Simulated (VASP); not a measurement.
**VASP 6.6.1 run: Na2S**

INCAR

```
GGA = PE
IBRION = -1
ISIF = 2
SIGMA = 0.02
LASPH = .TRUE.
LCHARG = .FALSE.
EDIFF = 1E-7
ISMEAR = -1
NSW = 0
ENCUT = 520
NBANDS = 17
LREAL = .FALSE.
NELM = 96
PREC = Accurate
LWAVE = .FALSE.
AMIX = 3
BMIX = 0.0001
IMIX = 1
```

KPOINTS

```
KPOINTS created by Atomic Simulation Environment
0
Gamma
8 8 8
0 0 0
```

POSCAR

```
S  Na
 1.0000000000000000
     0.0538229122000000    3.2604238762000000    3.2604238762000000
     3.2604238762000000    0.0538229122000000    3.2604238762000000
     3.2604238762000000    3.2604238762000000    0.0538229122000000
 S   Na
   1   2
Cartesian
  0.0000000000000000 -0.0000000000000000  0.0000000000000000
  1.6358622462132724  1.6358622462132724  1.6358622462132728
  4.9388084183867269  4.9388084183867269  4.9388084183867269
```

The recommended PBE PAW datasets give the neutral cell 20 valence electrons.

Command

```
mpirun -np 1 vasp_std
```

OSZICAR

```
N       E                     dE             d eps       ncg     rms          rms(c)
DAV:   1     0.148469075879E+03    0.14847E+03   -0.10406E+04  2218   0.123E+03
DAV:   2     0.382033655444E+00   -0.14809E+03   -0.14368E+03  2373   0.325E+02
DAV:   3    -0.105968195239E+02   -0.10979E+02   -0.10914E+02  2699   0.875E+01
DAV:   4    -0.107988234591E+02   -0.20200E+00   -0.20175E+00  2707   0.127E+01
DAV:   5    -0.108026020100E+02   -0.37786E-02   -0.37779E-02  2903   0.174E+00    0.374E+00
DAV:   6    -0.423992374587E+02   -0.31597E+02   -0.17655E+02  2485   0.562E+01    0.372E+01
DAV:   7    -0.132398327492E+04   -0.12816E+04   -0.73039E+03  4308   0.322E+02    0.108E+04
DAV:   8    -0.290808166350E+05   -0.27757E+05   -0.16043E+05  2930   0.482E+03    0.324E+04
```

Standard output (part)

```
POSCAR found type information on POSCAR S Na
 POSCAR found :  2 types and       3 ions
 LDA part: xc-table for (Slater+PW92), standard interpolation
 POSCAR, INCAR and KPOINTS ok, starting setup
 WAVECAR not read
 entering main loop
|     EEEEEEE  RRRRRR   RRRRRR   OOOOOOO  RRRRRR      ###     ###     ###     |
|     E        R     R  R     R  O     O  R     R     ###     ###     ###     |
|     E        R     R  R     R  O     O  R     R     ###     ###     ###     |
|     EEEEE    RRRRRR   RRRRRR   O     O  RRRRRR       #       #       #      |
|     E        R    R   R    R   O     O  R    R      ###     ###     ###     |
|     EEEEEEE  R     R  R     R  OOOOOOO  R     R     ###     ###     ###     |
|     ERROR FEXCP: supplied Exchange-correletion table                        |
|      is too small, maximal index : 4134                                     |
|       ---->  I REFUSE TO CONTINUE WITH THIS SICK JOB ... BYE!!! <----       |
```

VASP stopped with an error.

The fault: mixing far too strong.

The run took about 34 s on one core of a shared host (Intel Xeon Platinum 8488C) and held 0.21 GiB at most.
